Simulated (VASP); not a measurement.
# HfW2 (P1) in VASP: single point with PBE

Aim: the single point of HfW2 with PBE.

Everything below comes from runs of VASP 6.6.1. Logs are shortened: lines on timing, memory, paths and dates and some standing lists are left out, and cuts for length are marked.

### 1 The cell of the first run

The typed cell holds 6 atoms: a = 5.430 Å, b = 5.431 Å, c = 5.431 Å, α = 59.86°, β = 60.16°, γ = 59.66°.

### 2 Single point, PBE

Contents of INCAR:

```
SYSTEM = HfW2
  PREC = Accurate
  ENCUT = 400
  EDIFF = 1E-6
  ISMEAR = 1
  SIGMA = 0.15
  LREAL = .False.
  LASPH = .True.
  NELM = 120
  ALGO = Normal
  ISIF = 2
  LWAVE = .False.
  LCHARG = .False.
  GGA = PE
  NBANDS = 47
  GGA_COMPAT = .False.
```

Contents of KPOINTS:

```
Automatic mesh
0
Gamma
  3 3 3
  0 0 0
```

Contents of POSCAR:

```
HfW2
1.0
    0.0054240000      3.8248600000      3.8542750000
    3.8350590000      0.0135260000      3.8461740000
    3.8492650000      3.8309640000     -0.0006800000
W Hf
4 2
Direct
    0.6391887133      0.5966332098      0.6267899143
    0.1557327078      0.6276028440      0.6153287369
    0.6266932983      0.6364634942      0.1186108943
    0.6138074403      0.1353782788      0.6221886573
    0.9792645996      0.0308991889      0.9878255346
    0.2534827950      0.2569343835      0.2378606278
```

Potentials or basis: VASP PAW PBE potentials, release 64 (W_sv, Hf_pv).

On the command line:

```sh
$ cat potpaw_PBE.64/W_sv/POTCAR potpaw_PBE.64/Hf_pv/POTCAR > POTCAR
$ mpirun -np 1 vasp_std > vasp.out
```

OUTCAR:

```text
SYSTEM = HfW2
   PREC = Accurate
   ENCUT = 400
   EDIFF = 1E-6
   ISMEAR = 1
   LREAL = .False.
   LASPH = .True.
   NELM = 120
   ISIF = 2
   GGA = PE

 ion  position               nearest neighbor table
   1  0.639  0.597  0.627-   2 2.57   4 2.59   3 2.69   3 2.75   4 2.85   2 2.86   5 2.92   6 3.11
                             6 3.11   5 3.29   6 3.30   5 3.37
   2  0.156  0.628  0.615-   4 2.57   1 2.57   3 2.64   3 2.81   4 2.84   1 2.86   6 3.10   6 3.14
                             5 3.18   5 3.20   6 3.24   5 3.31
   3  0.627  0.636  0.119-   2 2.64   1 2.69   4 2.70   4 2.72   1 2.75   2 2.81   5 3.10   6 3.14
                             6 3.17   5 3.17   6 3.22   5 3.29
   4  0.614  0.135  0.622-   2 2.57   1 2.59   3 2.70   3 2.72   2 2.84   1 2.85   6 3.14   5 3.14
                             6 3.16   5 3.19   5 3.19   6 3.25
   5  0.979  0.031  0.988-   1 2.92   3 3.10   4 3.14   3 3.17   2 3.18   4 3.19   4 3.19   2 3.20
                             6 3.22   3 3.29   1 3.29   2 3.31   6 3.33   6 3.33   1 3.37   6 3.42
   6  0.253  0.257  0.238-   2 3.10   1 3.11   1 3.11   4 3.14   3 3.14   2 3.14   4 3.16   3 3.17
                             5 3.22   3 3.22   2 3.24   4 3.25   1 3.30   5 3.33   5 3.33   5 3.42

  LATTYP: Found a triclinic cell.
 ALAT       =     5.4195313812
 B/A-ratio  =     1.4209969538
 C/A-ratio  =     1.0020714128
 COS(alpha) =     0.0002536307
 COS(beta)  =     0.4988341260
 COS(gamma) =     0.7091363758

  Lattice vectors:

 A1 = (  -0.0142060000,  -3.8174380000,   3.8468540000)
 A2 = (  -0.0087820000,   0.0074220000,   7.7011290000)
 A3 = (  -3.8492650000,  -3.8309640000,   0.0006800000)

Analysis of symmetry for initial positions (statically):
=====================================================================
 Subroutine PRICEL returns:
 Original cell was already a primitive cell.

 Routine SETGRP: Setting up the symmetry group for a
 triclinic supercell.

 Subroutine GETGRP returns: Found  1 space group operations
 (whereof  1 operations were pure point group operations)
 out of a pool of  2 trial point group operations.

The static configuration has the point symmetry C_1 .

Analysis of symmetry for dynamics (positions and initial velocities):
=====================================================================
 Subroutine PRICEL returns:
 Original cell was already a primitive cell.

 Routine SETGRP: Setting up the symmetry group for a
 triclinic supercell.

 Subroutine GETGRP returns: Found  1 space group operations
 (whereof  1 operations were pure point group operations)
 out of a pool of  2 trial point group operations.

The dynamic configuration has the point symmetry C_1 .

 Subroutine INISYM returns: Found  1 space group operations
 (whereof  1 operations are pure point group operations),
 and found     1 'primitive' translations

----------------------------------------------------------------------------------------

                                     Primitive cell

  volume of cell :     112.9831

  direct lattice vectors                    reciprocal lattice vectors
     0.005424000  3.824860000  3.854275000    -0.130413848  0.131059851  0.129576063
     3.835059000  0.013526000  3.846174000     0.130711471 -0.131312798  0.130126701
     3.849265000  3.830964000 -0.000680000     0.129744552  0.130643502 -0.129829044

  length of vectors
     5.430010977  5.431474471  5.430757468     0.225775137  0.226410022  0.225293041

  position of ions in fractional coordinates (direct lattice)
     0.639188713  0.596633210  0.626789914
     0.155732708  0.627602844  0.615328737
     0.626693298  0.636463494  0.118610894
     0.613807440  0.135378279  0.622188657
     0.979264600  0.030899189  0.987825535
     0.253482795  0.256934384  0.237860628

  ion indices of the primitive-cell ions
   primitive index   ion index
                 1           1
                 2           2
                 3           3
                 4           4
                 5           5
                 6           6

----------------------------------------------------------------------------------------

 KPOINTS: Automatic mesh

Automatic generation of k-mesh.
 Grid dimensions read from file:
 generate k-points for:    3    3    3

 Generating k-lattice:

  Cartesian coordinates                     Fractional coordinates (reciprocal lattice)
    -0.043471283  0.043686617  0.043192021     0.333333333 -0.000000000 -0.000000000
     0.043570490 -0.043770933  0.043375567    -0.000000000  0.333333333  0.000000000
     0.043248184  0.043547834 -0.043276348     0.000000000  0.000000000  0.333333333

  Length of vectors
     0.075258379  0.075470007  0.075097680

  Shift w.r.t. Gamma in fractional coordinates (k-lattice)
     0.000000000  0.000000000  0.000000000

 Subroutine IBZKPT returns following result:
 ===========================================

 Found     14 irreducible k-points:

 Following reciprocal coordinates:
            Coordinates               Weight
  0.000000  0.000000  0.000000      1.000000
  0.333333  0.000000 -0.000000      2.000000
  0.000000  0.333333 -0.000000      2.000000
  0.333333  0.333333 -0.000000      2.000000
 -0.333333  0.333333  0.000000      2.000000
 -0.000000  0.000000  0.333333      2.000000
  0.333333 -0.000000  0.333333      2.000000
 -0.333333  0.000000  0.333333      2.000000
 -0.000000  0.333333  0.333333      2.000000
  0.333333  0.333333  0.333333      2.000000
 -0.333333  0.333333  0.333333      2.000000
  0.000000 -0.333333  0.333333      2.000000
  0.333333 -0.333333  0.333333      2.000000
 -0.333333 -0.333333  0.333333      2.000000
   k-points           NKPTS =     14   k-points in BZ     NKDIM =     14   number of bands    NBANDS=     47
   number of dos      NEDOS =    301   number of ions     NIONS =      6
   total plane-waves  NPLWV =  46656
   dimension x,y,z NGX =    36 NGY =   36 NGZ =   36
   dimension x,y,z NGXF=    72 NGYF=   72 NGZF=   72
   ions per type =               4   2
   NGX,Y,Z   is equivalent  to a cutoff of  11.02, 11.02, 11.02 a.u.
   NGXF,Y,Z  is equivalent  to a cutoff of  22.04, 22.04, 22.04 a.u.
 SYSTEM =  HfW2
   PREC   = accura    normal or accurate (medium, high low for compatibility)
   ISTART =      0    job   : 0-new  1-cont  2-samecut
   ICHARG =      2    charge: 1-file 2-atom 10-const
   ISPIN  =      1    spin polarized calculation?
   LNONCOLLINEAR =      F non collinear calculations
   LSORBIT =      F    spin-orbit coupling
   LASPH  =      T    aspherical Exc in radial PAW
   ENCUT  =  400.0 eV  29.40 Ry    5.42 a.u.   8.85  8.86  8.86*2*pi/ulx,y,z
   NELM   =    120;   NELMIN=  2; NELMDL= -5     # of ELM steps
   EDIFF  = 0.1E-05   stopping-criterion for ELM
   LREAL  =      F    real-space projection
   EDIFFG = 0.1E-04   stopping-criterion for IOM
   NSW    =      0    number of steps for IOM
   IBRION =     -1    ionic relax: 0-MD 1-quasi-New 2-CG
   NFREE  =      0    steps in history (QN), initial steepest desc. (CG)
   ISIF   =      2    stress and relaxation
   ISYM   =      2    0-nonsym 1-usesym 2-fastsym
   POTIM  = 0.5000    time-step for ionic-motion
   TEBEG  =    0.0;   TEEND  =   0.0 temperature during run
   PSTRESS=    0.0 pullay stress
   NELECT =      76.0000    total number of electrons
   NUPDOWN=      -1.0000    fix difference up-down
   EMIN   =  10.00;   EMAX   =-10.00  energy-range for DOS
   EFERMI =   0.00;   METHOD = LEGACY
   ISMEAR =     1;   SIGMA  =   0.15  broadening in eV -4-tet -1-fermi 0-gaus
   EFERMI_NEDOS =   21; number of points for ismear=-14 and -15
   IALGO  =     38    algorithm
   IMIX   =      4    mixing-type and parameters
     AMIX     =   0.40;   BMIX     =  1.00
     AMIX_MAG =   1.60;   BMIX_MAG =  1.00
  volume/ion in A,a.u.               =      18.83       127.07
  Fermi-wavevector in a.u.,A,eV,Ry     =   1.434415  2.710651 27.994621  2.057547
  Thomas-Fermi vector in A             =   2.553826
   LORBIT       =      0    0 simple, 1 ext, 2 COOP (PROOUT), +10 PAW based schemes
   GGA     = PE    functional components
   LHFCALC =     F    Hartree Fock is set to
   AEXX    =    0.0000 exact exchange contribution
   IVDW    =     0    specifies the selected vdW correction
   LEPSILON=     F    determine dielectric tensor
   LRPA    =     F    only Hartree local field effects (RPA)
 non-spin polarized calculation
 Methfessel and Paxton  Order N= 1 SIGMA  =   0.15
  energy-cutoff  :      400.00
  volume of cell :      112.98
 maximum number of plane-waves:      2083
   NGX = 17   NGY = 17   NGZ = 17

 number of electron      76.0000005 magnetization

 Free energy of the ion-electron system (eV)
  ---------------------------------------------------
  ext. energy  EPLUGINS =         0.00000000
  ---------------------------------------------------
  free energy    TOTEN  =       -71.79540484 eV

  energy without entropy =      -71.77802698  energy(sigma->0) =      -71.78961222

 E-fermi :   7.7812     XC(G=0): -12.4336

 val. band max:        7.7802947880   @ k =   0.3333   0.3333   0.3333
 cond. band min:       7.8063309047   @ k =   0.3333   0.0000  -0.0000
 fundamental gap:      0.0260361167
 Fermi energy:         7.7812178596

 k-point     1 :       0.0000    0.0000    0.0000
  band No.  band energies     occupation
      1     -65.9046      2.00000
      2     -65.7604      2.00000
      3     -65.7582      2.00000
      4     -65.7500      2.00000
      5     -31.1071      2.00000
      6     -30.4426      2.00000
[... 39 lines left out ...]
     46      10.1887     -0.00000
     47      11.4877      0.00000

 k-point     2 :       0.3333    0.0000   -0.0000
  band No.  band energies     occupation
      1     -65.8853      2.00000
      2     -65.7798      2.00000
      3     -65.7582      2.00000
      4     -65.7505      2.00000
      5     -30.9284      2.00000
      6     -30.3783      2.00000
[... 592 lines left out ...]
 k-point    14 :      -0.3333   -0.3333    0.3333
  band No.  band energies     occupation
      1     -65.8681      2.00000
      2     -65.7972      2.00000
      3     -65.7593      2.00000
      4     -65.7494      2.00000
      5     -30.7662      2.00000
      6     -30.3776      2.00000
[... 39 lines left out ...]
     46      11.1155      0.00000
     47      11.2935      0.00000

------------------------ aborting loop because EDIFF is reached ----------------------------------------

  FORCE on cell =-STRESS in cart. coord.  units (eV):
  Direction    XX          YY          ZZ          XY          YZ          ZX
  --------------------------------------------------------------------------------------
  -------------------------------------------------------------------------------------
  Total       -1.3544654     -0.2799940     -1.7289977     -0.6728301     -0.1151848      0.2493303
  in kB      -19.2072390     -3.9705051    -24.5183613     -9.5411878     -1.6333983      3.5356723
  external PRESSURE =     -15.8987018 kB  Pullay stress =       0.0000000 kB

 VOLUME and BASIS-vectors are now :
 -----------------------------------------------------------------------------
  energy-cutoff  :      400.00
  volume of cell :      112.98
      direct lattice vectors                 reciprocal lattice vectors
     0.005424000  3.824860000  3.854275000    -0.130413848  0.131059851  0.129576063
     3.835059000  0.013526000  3.846174000     0.130711471 -0.131312798  0.130126701
     3.849265000  3.830964000 -0.000680000     0.129744552  0.130643502 -0.129829044

 POSITION                                       TOTAL-FORCE (eV/Angst)
 -----------------------------------------------------------------------------------
      4.70427      4.85409      4.75794         1.859842      0.183652      2.533372
      4.77630      2.96145      3.01369         1.449531     -2.518258     -2.039080
      2.90084      2.86002      4.86332        -0.858498     -0.274138      0.322566
      2.91748      4.73314      2.88605        -1.970954      1.149117     -0.539195
      3.92621      7.53029      3.89253        -0.731323      1.309797     -0.135050
      1.90232      1.88425      1.96504         0.251402      0.149831     -0.142614
 -----------------------------------------------------------------------------------
    total drift:                                0.000314     -0.000146     -0.000111

  FREE ENERGIE OF THE ION-ELECTRON SYSTEM (eV)
  ---------------------------------------------------
  free  energy   TOTEN  =       -71.7954048403 eV

  energy  without entropy=      -71.7780269845  energy(sigma->0) =      -71.78961222
```

It took 68 s on 1 thread of Intel Xeon 8481C, shared host; peak memory 0.22 GiB.

Results:

| Item | Value |
| --- | --- |
| Free energy | -71.7954 eV |
| Pressure | -1.6 GPa |
| Largest force | 3.550 eV/Å |
| Band gap on the k mesh | zero (bands 38 and 39 overlap by 1.12 eV) |

Forces in eV/Å, atoms in the order of the input:
```
W    1.860  0.184  2.533
W    1.450 -2.518 -2.039
W   -0.858 -0.274  0.323
W   -1.971  1.149 -0.539
Hf  -0.731  1.310 -0.135
Hf   0.251  0.150 -0.143
```

Caveat: the k points lie up to 0.47 Å⁻¹ apart, too coarse for converged energies and pressures of a metal; spin-orbit coupling is left out, which moves the levels of the heavy elements; forces of over 1 eV/Å act on the atoms, so gaps and moduli don't describe the material at rest.

The gap in the log of VASP goes by the Fermi energy; the results here count the filled bands.